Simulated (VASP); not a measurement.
Method: optB86b-vdW, VASP's PBE PAW potentials (set 64) (plane waves; VASP).

Input for VASP

### POSCAR
```
Mg3Sb2
1
    2.2865267960    -3.9603807436    -0.0000000000
    2.2865267960     3.9603807436     0.0000000000
    0.0000000000    -0.0000000000     7.2288665712
Mg Sb
3 2
Direct
  1.0000000000   0.0000000000   1.0000000000
  0.3333330000   0.6666670000   0.6326894535
  0.6666670000   0.3333330000   0.3673105465
  0.3333330000   0.6666670000   0.2252080011
  0.6666670000   0.3333330000   0.7747919989
```

**INCAR**
```
SYSTEM = Mg3Sb2
PREC = Accurate; ENCUT = 520; LREAL = .FALSE.
LASPH = .TRUE.; ICHARG = 11
EDIFF = 1E-7; NELM = 100; ALGO = Normal
LMAXMIX = 4
ISMEAR = 0; SIGMA = 0.05
GGA = MK; LUSE_VDW = .TRUE.; AGGAC = 0.0
PARAM1 = 0.1234; PARAM2 = 1.0
LWAVE = .FALSE.; LCHARG = .FALSE.; LORBIT = 11
```

KPOINTS:
```
k-points along high-symmetry lines
10
Line-mode
Reciprocal
  0.000000   0.000000   0.000000 ! GAMMA
  0.500000  -0.000000   0.000000 ! M

  0.500000  -0.000000   0.000000 ! M
  0.333333   0.333333   0.000000 ! K

  0.333333   0.333333   0.000000 ! K
  0.000000   0.000000   0.000000 ! GAMMA

  0.000000   0.000000   0.000000 ! GAMMA
  0.000000   0.000000   0.500000 ! A

  0.000000   0.000000   0.500000 ! A
  0.500000  -0.000000   0.500000 ! L

  0.500000  -0.000000   0.500000 ! L
  0.333333   0.333333   0.500000 ! H

  0.333333   0.333333   0.500000 ! H
  0.000000   0.000000   0.500000 ! A

  0.500000  -0.000000   0.500000 ! L
  0.500000  -0.000000   0.000000 ! M

  0.333333   0.333333   0.500000 ! H
  0.333333   0.333333   0.000000 ! K
```

POTCAR, in this order: Mg Sb (PBE.64 set). Program: vasp_std. Read from the step before: CHGCAR.

The resulting files:

File OSZICAR:
```
       N       E                     dE             d eps       ncg     rms          rms(c)
DAV:   1     0.562589608512E+02    0.56259E+02   -0.52154E+03  2160   0.100E+03
DAV:   2    -0.184458619311E+01   -0.58104E+02   -0.53819E+02  2648   0.138E+02
DAV:   3    -0.571587561072E+01   -0.38713E+01   -0.36046E+01  2844   0.356E+01
DAV:   4    -0.579797741459E+01   -0.82102E-01   -0.81814E-01  2520   0.526E+00
DAV:   5    -0.579911715813E+01   -0.11397E-02   -0.11393E-02  2556   0.794E-01
DAV:   6    -0.579914656766E+01   -0.29410E-04   -0.29409E-04  2576   0.119E-01
DAV:   7    -0.579914759373E+01   -0.10261E-05   -0.10261E-05  2596   0.212E-02
DAV:   8    -0.579914763371E+01   -0.39987E-07   -0.39939E-07  2424   0.371E-03
   1 F= -.57991476E+01 E0= -.57991466E+01  d E =-.197999E-05
```

File OUTCAR:
```
 val. band max:        4.4418724993   @ k =   0.0000   0.0000   0.0000

 cond. band min:       4.6983104157   @ k =   0.5000   0.0000   0.3333



 k-point     1 :       0.0000    0.0000    0.0000
  band No.  band energies     occupation
      1      -5.8796      2.00000
      2      -4.6341      2.00000
      3      -0.4718      2.00000
      4       3.3312      2.00000
      5       3.3312      2.00000
      6       4.0296      2.00000
      7       4.0296      2.00000
      8       4.4419      1.99979
      9       5.5617      0.00000
     10       5.6913      0.00000
     11       7.5037      0.00000
     12       7.5037      0.00000

 k-point     2 :       0.0556    0.0000    0.0000
  band No.  band energies     occupation
      1      -5.8583      2.00000
      2      -4.6214      2.00000
      3      -0.4450      2.00000
      4       3.0916      2.00000
      5       3.2612      2.00000
      6       3.7845      2.00000
      7       4.0380      2.00000
      8       4.4140      1.99999
      9       5.8194      0.00000
     10       5.9000      0.00000
     11       7.3217      0.00000
     12       7.5523      0.00000

 k-point     3 :       0.1111    0.0000    0.0000
  band No.  band energies     occupation
      1      -5.7949      2.00000
      2      -4.5847      2.00000
      3      -0.3653      2.00000
      4       2.5588      2.00000
      5       3.0917      2.00000
      6       3.2915      2.00000
      7       4.0328      2.00000
      8       4.3251      2.00000
      9       6.2454      0.00000
     10       6.2834      0.00000
     11       7.1109      0.00000
     12       7.6900      0.00000

 k-point     4 :       0.1667    0.0000    0.0000
  band No.  band energies     occupation
      1      -5.6916      2.00000
      2      -4.5286      2.00000
      3      -0.2337      2.00000
      4       1.9494      2.00000
      5       2.7503      2.00000
      6       2.8842      2.00000
      7       3.9833      2.00000
...
```

The density is held fixed in this step, so its total energy and stress have no physical meaning. Unless said otherwise, spin-orbit coupling is left out, though it shifts the bands of the heavy elements here.

The compound is Mg3Sb2 in the a-la2o3 structure. It was relaxed first.
